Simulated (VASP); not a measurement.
A convergence study with VASP on Cs (bcc): a few settings are varied, all else stays as given below, so the limit is that of these other settings. The cell's lengths are 1 % over those of the tabulated start.

```
CELL_PARAMETERS angstrom
     -3.08050     3.08050     3.08050
      3.08050    -3.08050     3.08050
      3.08050     3.08050    -3.08050
ATOMIC_POSITIONS crystal
  Cs 0.00000 0.00000 0.00000
```

All values below come from PBE GGA, VASP's PBE PAW potentials (set 64) (plane waves; VASP). The last row used: 900 eV cut-off, 8×8×8 Γ-centred mesh, first-order Methfessel-Paxton smearing of 0.10 eV, potentials Cs_sv.

Unless said otherwise, spin-orbit coupling is left out, though it shifts the bands of the heavy elements here. Energies of different potentials or hybrids have different zeros.

| setting | E (eV/atom) | pressure (GPa) | plane waves |
|---|---|---|---|
| ENCUT = 300 | -0.8440 | [?] | 1409 |
| ENCUT = 400 | -0.8438 | -0.01 | 2148 |
| ENCUT = 520 | -0.8439 | 0.00 | 3252 |
| ENCUT = 700 | -0.8439 | 0.00 | 4945 |
| ENCUT = 900 | -0.8437 | 0.00 | 7256 |

Task: What belongs in the gaps?

Result: 
- ENCUT = 300, pressure (GPa): -0.02
The energies differ only in the fourth decimal, with no steady trend, while the pressure settles near zero: this cell is close to equilibrium at this level.

Left out are rungs that failed or repeat a setting and relaxations that didn't move; long series are thinned to 24 rows.

The compound is Cs in the bcc structure. The cell was not relaxed at this level.
